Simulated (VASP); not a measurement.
Output of a VASP run:

**OSZICAR**
```
       N       E                     dE             d eps       ncg     rms          rms(c)
DAV:   1     0.899753001689E+03    0.89975E+03   -0.49191E+04  1792   0.608E+02
DAV:   2     0.150591285614E+02   -0.88469E+03   -0.85070E+03  2164   0.184E+02
DAV:   3    -0.471699682696E+02   -0.62229E+02   -0.61683E+02  1956   0.505E+01
DAV:   4    -0.484186462437E+02   -0.12487E+01   -0.12474E+01  1864   0.791E+00
DAV:   5    -0.484500004540E+02   -0.31354E-01   -0.31344E-01  1920   0.119E+00    0.398E+01
DAV:   6    -0.394595739338E+02    0.89904E+01   -0.26311E+01  1780   0.204E+01    0.149E+01
DAV:   7    -0.393145421854E+02    0.14503E+00   -0.58511E+00  1888   0.651E+00    0.621E+00
DAV:   8    -0.393296292578E+02   -0.15087E-01   -0.18283E-01  1844   0.107E+00    0.303E+00
DAV:   9    -0.393362889909E+02   -0.66597E-02   -0.18702E-02  1872   0.257E-01    0.485E-01
DAV:  10    -0.393364544013E+02   -0.16541E-03   -0.19077E-03  1872   0.144E-01    0.147E-01
DAV:  11    -0.393364242374E+02    0.30164E-04   -0.19556E-04  1868   0.362E-02    0.688E-02
DAV:  12    -0.393364289525E+02   -0.47151E-05   -0.62801E-05  1848   0.181E-02    0.211E-02
DAV:  13    -0.393364284403E+02    0.51217E-06   -0.46366E-06  1540   0.488E-03
   1 F= -.39336428E+02 E0= -.39336428E+02  d E =-.274772E-25
```

### OUTCAR
```
------------------------ aborting loop because EDIFF is reached ----------------------------------------
  FORCE on cell =-STRESS in cart. coord.  units (eV):
  Direction    XX          YY          ZZ          XY          YZ          ZX
  --------------------------------------------------------------------------------------
  Total     -269.5178121   -269.5179826   -271.7326697     -0.0000000      0.0000000     -0.0000000
  in kB     -480.5607242   -480.5610281   -484.5099013     -0.0000000      0.0000000     -0.0000000
  external PRESSURE =    -481.8772179 kB  Pullay stress =       0.0000000 kB
  volume of cell :      898.57
      direct lattice vectors                 reciprocal lattice vectors
     4.242298000  0.000000000  0.000000000     0.235721300  0.136093713  0.000000000
    -2.121149000  3.673939000  0.000000000     0.000000000  0.272187426  0.000000000
     0.000000000  0.000000000 57.652304000     0.000000000  0.000000000  0.017345361
  FREE ENERGIE OF THE ION-ELECTRON SYSTEM (eV)
  ---------------------------------------------------
  free  energy   TOTEN  =       -39.3364284403 eV

  energy  without entropy=      -39.3364284403  energy(sigma->0) =      -39.33642844
```
(Selected blocks of OUTCAR.)

### POSCAR
```
CdI2
1
    4.2422980000     0.0000000000     0.0000000000
   -2.1211490000     3.6739390000     0.0000000000
    0.0000000000     0.0000000000    57.6523040000
Cd I
8 16
Direct
  0.0000000000   0.0000000000   0.5000000000
  0.0000000000   0.0000000000   0.7500000000
  0.0000000000   0.0000000000   0.2500000000
  0.3333330000   0.6666670000   0.3750000000
  0.6666670000   0.3333330000   0.6250000000
  0.0000000000   0.0000000000   0.0000000000
  0.3333330000   0.6666670000   0.1250000000
  0.6666670000   0.3333330000   0.8750000000
  0.0000000000   0.0000000000   0.5954000000
  0.0000000000   0.0000000000   0.4046000000
  0.6666670000   0.3333330000   0.9705000000
  0.3333330000   0.6666670000   0.0295000000
  0.6666670000   0.3333330000   0.3454000000
  0.3333330000   0.6666670000   0.6546000000
  0.0000000000   0.0000000000   0.1546000000
  0.0000000000   0.0000000000   0.8454000000
  0.3333330000   0.6666670000   0.7795000000
  0.6666670000   0.3333330000   0.2205000000
  0.3333330000   0.6666670000   0.5295000000
  0.6666670000   0.3333330000   0.4705000000
  0.3333330000   0.6666670000   0.9046000000
  0.6666670000   0.3333330000   0.0954000000
  0.6666670000   0.3333330000   0.7205000000
  0.3333330000   0.6666670000   0.2795000000
```

Q: Write an INCAR and KPOINTS that could have produced this output.

A: This is not unique; one that fits is the input of the run itself, LDA (Ceperley-Alder, Perdew-Zunger), plane waves, VASP's LDA PAW potentials (set 64).

INCAR:
```
# general
SYSTEM =CdI2
PREC   =Accurate
ENCUT  =180
LREAL  =Auto
LASPH  =.True.

# electronic loop
EDIFF  =1E-6   # SCF stop (eV)
NELM   =100
ALGO   =Normal   # blocked Davidson
LMAXMIX=4   # l cut-off of mixed one-centre charges

# smearing
ISMEAR =0
SIGMA  =0.01   # width (eV)

# ions
ISIF   =2   # forces and stress, cell fixed

# output
LWAVE  =.False.
LCHARG =.False.
```

File KPOINTS:
```
Automatic mesh
0
Gamma
3 3 3
0 0 0
```

POTCAR, in this order: Cd I (LDA.64 set). Program: vasp_std.

At this cut-off the stress carries a Pulay error, which pulls relaxed volumes low.

The structure comes from a computed database's CdI2 entry; how it stands against other phases isn't given here. The cell was not relaxed at this level. The k-mesh is coarse (spacing up to 0.57 per Å, 2π included), so the numbers may not be converged in it. The run is one of a series of settings (ENCUT = 180, KPOINTS 3×3×3 Γ-centred mesh against the base run), some of them coarse on purpose.
